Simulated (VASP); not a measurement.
Computed with LDA (Ceperley-Alder, Perdew-Zunger), VASP's LDA PAW potentials (set 64) (plane waves; VASP).

VASP input:

### INCAR
```
# general
SYSTEM  = Nb3Sn
PREC    = Accurate
ENCUT   = 180
LREAL   = F
LASPH   = T

# electronic loop
EDIFF   = 1E-6
NELM    = 100
ALGO    = Normal
LMAXMIX = 4

# smearing
ISMEAR  = -1
SIGMA   = 0.05

# ions
ISIF    = 2

# output
LWAVE   = F
LCHARG  = F
```

### POSCAR
```
Nb3Sn
1
    5.4193370000     0.0000000000     0.0000000000
    0.0000000000     5.4193370000     0.0000000000
    0.0000000000     0.0000000000     5.4193370000
Nb Sn
6 2
Direct
  0.2500000000   0.0000000000   0.5000000000
  0.7500000000   0.0000000000   0.5000000000
  0.5000000000   0.7500000000   0.0000000000
  0.5000000000   0.2500000000   0.0000000000
  0.0000000000   0.5000000000   0.7500000000
  0.0000000000   0.5000000000   0.2500000000
  0.0000000000   0.0000000000   0.0000000000
  0.5000000000   0.5000000000   0.5000000000
```

File KPOINTS:
```
Automatic mesh
0
G
 1 1 1
0.5 0.5 0.5
```

POTCAR, in this order: Nb_sv Sn_d (LDA.64 set). Program: vasp_std.

Output

File OUTCAR:
```
 ion  position               nearest neighbor table
   1  0.250  0.000  0.500-   2 2.71   2 2.71   8 3.03   7 3.03   8 3.03   7 3.03
   2  0.750  0.000  0.500-   1 2.71   1 2.71   8 3.03   7 3.03   8 3.03   7 3.03
   3  0.500  0.750  0.000-   4 2.71   4 2.71   8 3.03   8 3.03   7 3.03   7 3.03
   4  0.500  0.250  0.000-   3 2.71   3 2.71   8 3.03   8 3.03   7 3.03   7 3.03
   5  0.000  0.500  0.750-   6 2.71   6 2.71   8 3.03   7 3.03   7 3.03   8 3.03
   6  0.000  0.500  0.250-   5 2.71   5 2.71   8 3.03   7 3.03   7 3.03   8 3.03
   7  0.000  0.000  0.000-   1 3.03   2 3.03   3 3.03   4 3.03   5 3.03   6 3.03   1 3.03   2 3.03
                             5 3.03   6 3.03   3 3.03   4 3.03
   8  0.500  0.500  0.500-   1 3.03   2 3.03   3 3.03   4 3.03   5 3.03   6 3.03   3 3.03   4 3.03
                             1 3.03   2 3.03   5 3.03   6 3.03
  LATTYP: Found a simple cubic cell.
 ALAT       =     5.4193370000
 Subroutine PRICEL returns:
 Original cell was already a primitive cell.
 Subroutine GETGRP returns: Found 48 space group operations
The static configuration has the point symmetry T_h .
 The point group associated with its full space group is O_h .
The dynamic configuration has the point symmetry T_h .
 Subroutine INISYM returns: Found 48 space group operations
 Subroutine IBZKPT returns following result:
 Found      1 irreducible k-points:

 Following reciprocal coordinates:
            Coordinates               Weight
  0.500000  0.500000  0.500000      1.000000
   k-points           NKPTS =      1   k-points in BZ     NKDIM =      1   number of bands    NBANDS=     63
   number of dos      NEDOS =    301   number of ions     NIONS =      8
   total plane-waves  NPLWV =  13824
   dimension x,y,z NGX =    24 NGY =   24 NGZ =   24
   dimension x,y,z NGXF=    48 NGYF=   48 NGZF=   48
   ions per type =               6   2
   PREC   = accura    normal or accurate (medium, high low for compatibility)
   ISTART =      0    job   : 0-new  1-cont  2-samecut
   ICHARG =      2    charge: 1-file 2-atom 10-const
   ISPIN  =      1    spin polarized calculation?
   LNONCOLLINEAR =      F non collinear calculations
   LSORBIT =      F    spin-orbit coupling
   INIWAV =      1    electr: 0-lowe 1-rand  2-diag
   ENCUT  =  180.0 eV  13.23 Ry    3.64 a.u.   5.93  5.93  5.93*2*pi/ulx,y,z
...
```

OSZICAR:
```
       N       E                     dE             d eps       ncg     rms          rms(c)
DAV:   1     0.843279985550E+03    0.84328E+03   -0.33458E+04   134   0.103E+03
DAV:   2     0.265539093353E+02   -0.81673E+03   -0.80384E+03   134   0.400E+02
DAV:   3    -0.668872288959E+02   -0.93441E+02   -0.90015E+02   180   0.112E+02
DAV:   4    -0.740465965553E+02   -0.71594E+01   -0.68351E+01   180   0.267E+01
DAV:   5    -0.743725328508E+02   -0.32594E+00   -0.31939E+00   188   0.510E+00    0.689E+01
DAV:   6    -0.681079000900E+02    0.62646E+01   -0.16784E+01   156   0.159E+01    0.354E+01
DAV:   7    -0.674769810450E+02    0.63092E+00   -0.62893E+00   172   0.104E+01    0.484E+00
DAV:   8    -0.674605323985E+02    0.16449E-01   -0.33005E-01   172   0.206E+00    0.197E+00
DAV:   9    -0.674612595464E+02   -0.72715E-03   -0.44041E-02   172   0.716E-01    0.611E-01
DAV:  10    -0.674606929324E+02    0.56661E-03   -0.47301E-03   164   0.298E-01    0.165E-01
DAV:  11    -0.674607660029E+02   -0.73070E-04   -0.51602E-04   172   0.776E-02    0.786E-02
DAV:  12    -0.674607450359E+02    0.20967E-04   -0.15291E-04   164   0.525E-02    0.951E-03
DAV:  13    -0.674607448025E+02    0.23346E-06   -0.92972E-06   132   0.110E-02
   1 F= -.67460745E+02 E0= -.67131379E+02  d E =-.658731E+00
```

OUTCAR:
```
------------------------ aborting loop because EDIFF is reached ----------------------------------------
  FORCE on cell =-STRESS in cart. coord.  units (eV):
  Direction    XX          YY          ZZ          XY          YZ          ZX
  --------------------------------------------------------------------------------------
  Total     -112.7397823   -112.7397823   -112.7397823      0.0000000     -0.0000000     -0.0000000
  in kB    -1134.8783195  -1134.8783195  -1134.8783195      0.0000000     -0.0000000     -0.0000000
  external PRESSURE =   -1134.8783195 kB  Pullay stress =       0.0000000 kB
  volume of cell :      159.16
      direct lattice vectors                 reciprocal lattice vectors
     5.419337000  0.000000000  0.000000000     0.184524417  0.000000000  0.000000000
     0.000000000  5.419337000  0.000000000     0.000000000  0.184524417  0.000000000
     0.000000000  0.000000000  5.419337000     0.000000000  0.000000000  0.184524417
 POSITION                                       TOTAL-FORCE (eV/Angst)
 -----------------------------------------------------------------------------------
      1.35483      0.00000      2.70967         0.000000     -0.000000      0.000000
      4.06450      0.00000      2.70967        -0.000000      0.000000     -0.000000
      2.70967      4.06450      0.00000        -0.000000     -0.000000      0.000000
      2.70967      1.35483      0.00000         0.000000      0.000000     -0.000000
      0.00000      2.70967      4.06450         0.000000     -0.000000      0.000000
      0.00000      2.70967      1.35483        -0.000000      0.000000     -0.000000
      0.00000      0.00000      0.00000        -0.000000     -0.000000      0.000000
      2.70967      2.70967      2.70967        -0.000000     -0.000000      0.000000
 -----------------------------------------------------------------------------------
    total drift:                                0.000000     -0.000000     -0.000000
  FREE ENERGIE OF THE ION-ELECTRON SYSTEM (eV)
  ---------------------------------------------------
  free  energy   TOTEN  =       -67.4607448025 eV

  energy  without entropy=      -66.8020135768  energy(sigma->0) =      -67.13137919
```
(Selected blocks of OUTCAR.)

OUTCAR:
```
 val. band max:       10.5346401675   @ k =   0.5000   0.5000   0.5000

 cond. band min:      10.5893155701   @ k =   0.5000   0.5000   0.5000


 Fermi energy:        10.5562463070

 k-point     1 :       0.5000    0.5000    0.5000
  band No.  band energies     occupation
      1     -44.9835      2.00000
      2     -44.9835      2.00000
      3     -44.9835      2.00000
      4     -44.9835      2.00000
      5     -44.9835      2.00000
      6     -44.9835      2.00000
      7     -21.1031      2.00000
      8     -21.1031      2.00000
      9     -21.0664      2.00000
     10     -21.0664      2.00000
     11     -21.0664      2.00000
     12     -21.0664      2.00000
     13     -21.0664      2.00000
     14     -21.0664      2.00000
     15     -20.9392      2.00000
     16     -20.9392      2.00000
     17     -20.9392      2.00000
     18     -20.9392      2.00000
     19     -20.9392      2.00000
     20     -20.9392      2.00000
     21     -20.9251      2.00000
     22     -20.9251      2.00000
     23     -20.9251      2.00000
     24     -20.9251      2.00000
     25     -10.2155      2.00000
     26     -10.2155      2.00000
     27     -10.2155      2.00000
     28     -10.2155      2.00000
     29     -10.1955      2.00000
     30     -10.1955      2.00000
     31     -10.1955      2.00000
     32     -10.1955      2.00000
     33     -10.1955      2.00000
     34     -10.1955      2.00000
     35       2.9594      2.00000
     36       2.9594      2.00000
     37       7.0842      2.00000
     38       7.0842      2.00000
     39       7.0842      2.00000
     40       7.0842      2.00000
     41       7.0842      2.00000
     42       7.0842      2.00000
     43       9.2168      2.00000
     44       9.2168      2.00000
     45       9.2168      2.00000
     46       9.2168      2.00000
     47       9.2168      2.00000
     48       9.2168      2.00000
     49      10.5346      1.21276
     50      10.5346      1.21276
     51      10.5346      1.21276
...
```

The cut-off of 180 eV is far too low for these potentials: most of the large negative pressure is Pulay error, which pulls relaxed volumes low, and not a property of Nb3Sn. Unless said otherwise, spin-orbit coupling is left out, though it shifts the bands of the heavy elements here.

The structure comes from a computed database's Nb3Sn entry; how it stands against other phases isn't given here. The cell was scaled from that entry's and not relaxed at this level. The k-mesh is a single point (spacing 1.16 per Å, 2π included), so the energy, Fermi level and stress are not converged in it. The separate valence and conduction band edges are only neighbouring levels at that point, not a band gap: Nb3Sn is a metal. The run is one of a series of settings (ENCUT = 180, GGA removed, KPOINTS 1×1×1 Γ-centred mesh shifted by (0.5, 0.5, 0.5), POTCAR Nb_sv Sn_d (LDA.64 set) against the base run), some of them coarse on purpose.
